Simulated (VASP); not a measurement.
# RbLuS2 (P6/mmm) in VASP: single point with PBE

Aim: the single point of RbLuS2 with PBE.

Everything below comes from runs of VASP 6.6.1. Logs are shortened: lines on timing, memory, paths and dates and some standing lists are left out, and cuts for length are marked.

**1. The cell of the first run**

It takes space group P6/mmm (No. 191, hexagonal). The conventional cell has a = 4.217 Å, b = 4.217 Å, c = 7.014 Å, α = 90.00°, β = 90.00°, γ = 120.00°. Rb (site symmetry 6/mmm) has 2 Lu at 3.51 Å and 6 Rb at 4.22 Å and 12 S at 4.27 Å within 4.6 Å. Within 3.2 Å of Lu (site symmetry 6/mmm) lie 6 S at 2.43 Å. S (site symmetry -6m2) has 3 S at 2.43 Å and 3 Lu at 2.43 Å within 3.2 Å.

The cell was generated, and may not be a known phase.

**2. Single point, PBE**

File INCAR:

```
PREC = Accurate
ENCUT = 600
EDIFF = 1E-6
ISMEAR = 0
SIGMA = 0.1
LREAL = False
LASPH = True
NELM = 120
ALGO = Normal
ISIF = 2
LWAVE = False
LCHARG = False
GGA = PE
NBANDS = 31
GGA_COMPAT = False
```

File KPOINTS:

```
Automatic mesh
0
Gamma
  6 6 4
```

File POSCAR:

```
RbLuS2
1.0
    4.2170779800      0.0000000000      0.0000000000
   -2.1085389900      3.6520966600      0.0000000000
    0.0000000000      0.0000000000      7.0137037900
Rb Lu S
1 1 2
Direct
    0.0000000000      0.0000000000      0.0000000000
    0.0000000000      0.0000000000      0.5000000000
    0.3333333300      0.6666666700      0.5000000000
    0.6666666700      0.3333333300      0.5000000000
```

Potentials or basis: VASP PAW PBE potentials, release 64 (Rb_sv, Lu, S).

On the command line:

```sh
$ cat potpaw_PBE.64/Rb_sv/POTCAR potpaw_PBE.64/Lu/POTCAR potpaw_PBE.64/S/POTCAR > POTCAR
$ mpirun -np 1 vasp_std > vasp.out
```

OUTCAR:

```text
PREC = Accurate
   ENCUT = 600
   EDIFF = 1E-6
   ISMEAR = 0
   LREAL = False
   LASPH = True
   NELM = 120
   ISIF = 2
   GGA = PE

 ion  position               nearest neighbor table
   1  0.000  0.000  0.000-   2 3.51   2 3.51   4 4.27   3 4.27   3 4.27   4 4.27   3 4.27   3 4.27
                             4 4.27   4 4.27   4 4.27   4 4.27   3 4.27   3 4.27
   2  0.000  0.000  0.500-   3 2.43   4 2.43   3 2.43   4 2.43   4 2.43   3 2.43   1 3.51   1 3.51

   3  0.333  0.667  0.500-   4 2.43   2 2.43   4 2.43   2 2.43   2 2.43   4 2.43   1 4.27   1 4.27
                             1 4.27   1 4.27   1 4.27   1 4.27
   4  0.667  0.333  0.500-   3 2.43   2 2.43   3 2.43   2 2.43   2 2.43   3 2.43   1 4.27   1 4.27
                             1 4.27   1 4.27   1 4.27   1 4.27

  LATTYP: Found a hexagonal cell.
 ALAT       =     4.2170779800
 C/A-ratio  =     1.6631667290

  Lattice vectors:

 A1 = (   4.2170779800,   0.0000000000,   0.0000000000)
 A2 = (  -2.1085389900,   3.6520966600,   0.0000000000)
 A3 = (   0.0000000000,   0.0000000000,   7.0137037900)

Analysis of symmetry for initial positions (statically):
=====================================================================
 Subroutine PRICEL returns:
 Original cell was already a primitive cell.

 Routine SETGRP: Setting up the symmetry group for a
 hexagonal supercell.

 Subroutine GETGRP returns: Found 24 space group operations
 (whereof 24 operations were pure point group operations)
 out of a pool of 24 trial point group operations.

The static configuration has the point symmetry D_6h.

Analysis of symmetry for dynamics (positions and initial velocities):
=====================================================================
 Subroutine PRICEL returns:
 Original cell was already a primitive cell.

 Routine SETGRP: Setting up the symmetry group for a
 hexagonal supercell.

 Subroutine GETGRP returns: Found 24 space group operations
 (whereof 24 operations were pure point group operations)
 out of a pool of 24 trial point group operations.

The dynamic configuration has the point symmetry D_6h.

 Subroutine INISYM returns: Found 24 space group operations
 (whereof 24 operations are pure point group operations),
 and found     1 'primitive' translations

----------------------------------------------------------------------------------------

                                     Primitive cell

  volume of cell :     108.0193

  direct lattice vectors                    reciprocal lattice vectors
     4.217077980  0.000000000  0.000000000     0.237131019  0.136907658  0.000000000
    -2.108538990  3.652096660  0.000000000     0.000000000  0.273815316  0.000000000
     0.000000000  0.000000000  7.013703790     0.000000000  0.000000000  0.142578020

  length of vectors
     4.217077980  4.217077980  7.013703790     0.273815316  0.273815316  0.142578020

  position of ions in fractional coordinates (direct lattice)
     0.000000000  0.000000000  0.000000000
     0.000000000  0.000000000  0.500000000
     0.333333330  0.666666670  0.500000000
     0.666666670  0.333333330  0.500000000

  ion indices of the primitive-cell ions
   primitive index   ion index
                 1           1
                 2           2
                 3           3
                 4           4

----------------------------------------------------------------------------------------

 KPOINTS: Automatic mesh

Automatic generation of k-mesh.
 Grid dimensions read from file:
 generate k-points for:    6    6    4

 Generating k-lattice:

  Cartesian coordinates                     Fractional coordinates (reciprocal lattice)
     0.039521837  0.022817943  0.000000000     0.166666667  0.000000000  0.000000000
     0.000000000  0.045635886  0.000000000     0.000000000  0.166666667  0.000000000
     0.000000000  0.000000000  0.035644505     0.000000000  0.000000000  0.250000000

  Length of vectors
     0.045635886  0.045635886  0.035644505

  Shift w.r.t. Gamma in fractional coordinates (k-lattice)
     0.000000000  0.000000000  0.000000000

 Subroutine IBZKPT returns following result:
 ===========================================

 Found     21 irreducible k-points:

 Following reciprocal coordinates:
            Coordinates               Weight
  0.000000  0.000000  0.000000      1.000000
  0.166667  0.000000  0.000000      6.000000
  0.333333  0.000000  0.000000      6.000000
  0.500000  0.000000  0.000000      3.000000
  0.166667  0.166667  0.000000      6.000000
  0.333333  0.166667  0.000000     12.000000
[... 13 lines left out ...]
  0.333333  0.166667  0.500000     12.000000
  0.333333  0.333333  0.500000      2.000000
   k-points           NKPTS =     21   k-points in BZ     NKDIM =     21   number of bands    NBANDS=     31
   number of dos      NEDOS =    301   number of ions     NIONS =      4
   total plane-waves  NPLWV =  72576
   dimension x,y,z NGX =    36 NGY =   36 NGZ =   56
   dimension x,y,z NGXF=    72 NGYF=   72 NGZF=  112
   ions per type =               1   1   2
   NGX,Y,Z   is equivalent  to a cutoff of  14.19, 14.19, 13.27 a.u.
   NGXF,Y,Z  is equivalent  to a cutoff of  28.38, 28.38, 26.55 a.u.
 SYSTEM =  unknown system
   PREC   = accura    normal or accurate (medium, high low for compatibility)
   ISTART =      0    job   : 0-new  1-cont  2-samecut
   ICHARG =      2    charge: 1-file 2-atom 10-const
   ISPIN  =      1    spin polarized calculation?
   LNONCOLLINEAR =      F non collinear calculations
   LSORBIT =      F    spin-orbit coupling
   LASPH  =      T    aspherical Exc in radial PAW
   ENCUT  =  600.0 eV  44.10 Ry    6.64 a.u.   8.42  8.42 14.01*2*pi/ulx,y,z
   NELM   =    120;   NELMIN=  2; NELMDL= -5     # of ELM steps
   EDIFF  = 0.1E-05   stopping-criterion for ELM
   LREAL  =      F    real-space projection
   EDIFFG = 0.1E-04   stopping-criterion for IOM
   NSW    =      0    number of steps for IOM
   IBRION =     -1    ionic relax: 0-MD 1-quasi-New 2-CG
   NFREE  =      0    steps in history (QN), initial steepest desc. (CG)
   ISIF   =      2    stress and relaxation
   ISYM   =      2    0-nonsym 1-usesym 2-fastsym
   POTIM  = 0.5000    time-step for ionic-motion
   TEBEG  =    0.0;   TEEND  =   0.0 temperature during run
   PSTRESS=    0.0 pullay stress
   NELECT =      46.0000    total number of electrons
   NUPDOWN=      -1.0000    fix difference up-down
   EMIN   =  10.00;   EMAX   =-10.00  energy-range for DOS
   EFERMI =   0.00;   METHOD = LEGACY
   ISMEAR =     0;   SIGMA  =   0.10  broadening in eV -4-tet -1-fermi 0-gaus
   EFERMI_NEDOS =   21; number of points for ismear=-14 and -15
   IALGO  =     38    algorithm
   IMIX   =      4    mixing-type and parameters
     AMIX     =   0.40;   BMIX     =  1.00
     AMIX_MAG =   1.60;   BMIX_MAG =  1.00
  volume/ion in A,a.u.               =      27.00       182.24
  Fermi-wavevector in a.u.,A,eV,Ry     =   1.231668  2.327515 20.640122  1.517006
  Thomas-Fermi vector in A             =   2.366469
   LORBIT       =      0    0 simple, 1 ext, 2 COOP (PROOUT), +10 PAW based schemes
   GGA     = PE    functional components
   LHFCALC =     F    Hartree Fock is set to
   AEXX    =    0.0000 exact exchange contribution
   IVDW    =     0    specifies the selected vdW correction
   LEPSILON=     F    determine dielectric tensor
   LRPA    =     F    only Hartree local field effects (RPA)
 non-spin polarized calculation
 Gauss-broadening in eV      SIGMA  =   0.10
  energy-cutoff  :      600.00
  volume of cell :      108.02
 maximum number of plane-waves:      3647
 NGX is ok and might be reduce to    36
   NGX = 17   NGY = 17   NGZ = 29

 number of electron      45.9999994 magnetization

 Free energy of the ion-electron system (eV)
  ---------------------------------------------------
  ext. energy  EPLUGINS =         0.00000000
  ---------------------------------------------------
  free energy    TOTEN  =       -13.21375040 eV

  energy without entropy =      -13.20591450  energy(sigma->0) =      -13.20983245

 E-fermi :   3.8508     XC(G=0):  -8.8647

 val. band max:        3.7653204277   @ k =   0.3333   0.1667   0.0000
 cond. band min:       3.8669598635   @ k =   0.1667   0.0000   0.5000
 fundamental gap:      0.1016394358
 Fermi energy:         3.8507609110

 k-point     1 :       0.0000    0.0000    0.0000
  band No.  band energies     occupation
      1     -51.8125      2.00000
      2     -25.3067      2.00000
      3     -22.8834      2.00000
      4     -22.6572      2.00000
      5     -22.6572      2.00000
      6     -12.4675      2.00000
[... 23 lines left out ...]
     30       8.1251      0.00000
     31      10.2303      0.00000

 k-point     2 :       0.1667    0.0000    0.0000
  band No.  band energies     occupation
      1     -51.8119      2.00000
      2     -25.2997      2.00000
      3     -22.8806      2.00000
      4     -22.7168      2.00000
      5     -22.6677      2.00000
      6     -12.0785      2.00000
[... 23 lines left out ...]
     30       8.4379      0.00000
     31      10.3787      0.00000

 k-point     3 :       0.3333    0.0000    0.0000
  band No.  band energies     occupation
      1     -51.8107      2.00000
      2     -25.2856      2.00000
      3     -22.8748      2.00000
      4     -22.8308      2.00000
      5     -22.6886      2.00000
      6     -11.0884      2.00000
[... 23 lines left out ...]
     30       9.6816      0.00000
     31      10.0938      0.00000

 k-point     4 :       0.5000    0.0000    0.0000
  band No.  band energies     occupation
      1     -51.8101      2.00000
      2     -25.2785      2.00000
      3     -22.8855      2.00000
      4     -22.8719      2.00000
      5     -22.6990      2.00000
      6     -10.0290      2.00000
[... 533 lines left out ...]
     30       8.0504      0.00000
     31       8.4865      0.00000

 k-point    20 :       0.3333    0.1667    0.5000
  band No.  band energies     occupation
      1     -51.8101      2.00000
      2     -25.2805      2.00000
      3     -22.8678      2.00000
      4     -22.8548      2.00000
      5     -22.7312      2.00000
      6     -10.3435      2.00000
[... 23 lines left out ...]
     30       7.6472      0.00000
     31       8.8080      0.00000

 k-point    21 :       0.3333    0.3333    0.5000
  band No.  band energies     occupation
      1     -51.8097      2.00000
      2     -25.2770      2.00000
      3     -22.8664      2.00000
      4     -22.8099      2.00000
      5     -22.8099      2.00000
      6      -9.6908      2.00000
[... 23 lines left out ...]
     30       8.0651      0.00000
     31       8.0651      0.00000

------------------------ aborting loop because EDIFF is reached ----------------------------------------

  FORCE on cell =-STRESS in cart. coord.  units (eV):
  Direction    XX          YY          ZZ          XY          YZ          ZX
  --------------------------------------------------------------------------------------
  -------------------------------------------------------------------------------------
  Total       23.0354477     23.0354477      1.4666384     -0.0000000      0.0000000      0.0000000
  in kB      341.6692736    341.6692735     21.7536596     -0.0000000      0.0000000      0.0000000
  external PRESSURE =     235.0307356 kB  Pullay stress =       0.0000000 kB

 VOLUME and BASIS-vectors are now :
 -----------------------------------------------------------------------------
  energy-cutoff  :      600.00
  volume of cell :      108.02
      direct lattice vectors                 reciprocal lattice vectors
     4.217077980  0.000000000  0.000000000     0.237131019  0.136907658  0.000000000
    -2.108538990  3.652096660  0.000000000     0.000000000  0.273815316  0.000000000
     0.000000000  0.000000000  7.013703790     0.000000000  0.000000000  0.142578020

 POSITION                                       TOTAL-FORCE (eV/Angst)
 -----------------------------------------------------------------------------------
      0.00000      0.00000      0.00000        -0.000000     -0.000000      0.000000
      0.00000      0.00000      3.50685        -0.000000     -0.000000      0.000000
     -0.00000      2.43473      3.50685         0.000000     -0.000000      0.000000
      2.10854      1.21737      3.50685        -0.000000      0.000000     -0.000000
 -----------------------------------------------------------------------------------
    total drift:                               -0.000000      0.000000      0.000000

  FREE ENERGIE OF THE ION-ELECTRON SYSTEM (eV)
  ---------------------------------------------------
  free  energy   TOTEN  =       -13.2137504017 eV

  energy  without entropy=      -13.2059144951  energy(sigma->0) =      -13.20983245
```

Wall time 80 s (1 thread of AMD EPYC 7R13 (Zen 3), shared host); peak memory 0.29 GiB.

What came out:

```yaml
Free_energy: -13.2138 eV
Pressure: 23.5 GPa
Band_gap_on_the_k_mesh: zero (bands 23 and 24 overlap by 2.25 eV)
```

Caveat: the stress differs along the axes, from 2 to 34 GPa; spin-orbit coupling is left out, which moves the levels of the heavy elements.

The gap in the log of VASP goes by the Fermi energy; the results here count the filled bands.